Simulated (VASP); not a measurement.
OSZICAR of a VASP run on MnPd (space group P4/mmm):

OSZICAR:
```
       N       E                     dE             d eps       ncg     rms          rms(c)
DAV:   1     0.117283144934E+03    0.11728E+03   -0.98263E+03  5727   0.104E+03
DAV:   2    -0.140626313768E+02   -0.13135E+03   -0.12782E+03  5191   0.295E+02
DAV:   3    -0.173005799911E+02   -0.32379E+01   -0.32160E+01  5630   0.547E+01
DAV:   4    -0.173329888752E+02   -0.32409E-01   -0.32405E-01  5593   0.513E+00
DAV:   5    -0.173336711373E+02   -0.68226E-03   -0.68226E-03  5589   0.781E-01    0.138E+01
DAV:   6    -0.186655700749E+02   -0.13319E+01   -0.42597E+01  5285   0.600E+01    0.246E+01
DAV:   7    -0.157252620407E+02    0.29403E+01   -0.25812E+01  5349   0.566E+01    0.798E+00
DAV:   8    -0.158459751811E+02   -0.12071E+00   -0.79370E-01  5277   0.937E+00    0.367E+00
DAV:   9    -0.158408949658E+02    0.50802E-02   -0.14486E-01  5309   0.406E+00    0.192E+00
DAV:  10    -0.158286861371E+02    0.12209E-01   -0.33721E-02  5536   0.190E+00    0.959E-01
DAV:  11    -0.158297369795E+02   -0.10508E-02   -0.58110E-03  5372   0.727E-01    0.251E-01
DAV:  12    -0.158299489451E+02   -0.21197E-03   -0.77022E-04  5445   0.373E-01    0.665E-02
DAV:  13    -0.158299524866E+02   -0.35415E-05   -0.59108E-05  5315   0.774E-02    0.270E-02
DAV:  14    -0.158299506573E+02    0.18294E-05   -0.20687E-06  4732   0.141E-02    0.851E-03
DAV:  15    -0.158299502052E+02    0.45207E-06   -0.50945E-07  2653   0.702E-03
   1 F= -.15829950E+02 E0= -.15814899E+02  d E =-.301030E-01  mag=     4.4551
```

Which electronic solver shows in the log?

It is blocked Davidson (ALGO = Normal, or the opening steps of other solvers). The INCAR had ALGO = Normal.

How was spin treated?

Collinear spin (ISPIN = 2): the summary line carries one mag value, 4.46 μB in the cell.

Can the final energy be trusted as converged?

The calculation finished and met its self-consistency threshold, which says nothing about convergence in the cutoff (300 eV) or the k-mesh. It stopped with EDIFF = 1E-6, NELM = 100 (PBEsol GGA, plane waves, VASP's PBE PAW potentials (set 64)).  The run has a spin-polarised start. Other spin orders were not tried in this run: with one Mn atom in the cell the order is ferromagnetic, whereas real MnPd is an antiferromagnet.

The structure comes from a computed database's MnPd entry; how it stands against other phases isn't given here. The cell was not relaxed at this level. The run is one of a series of settings (GGA = PS, POTCAR Mn_pv Pd (PBE.64 set) against the base run), some of them coarse on purpose.
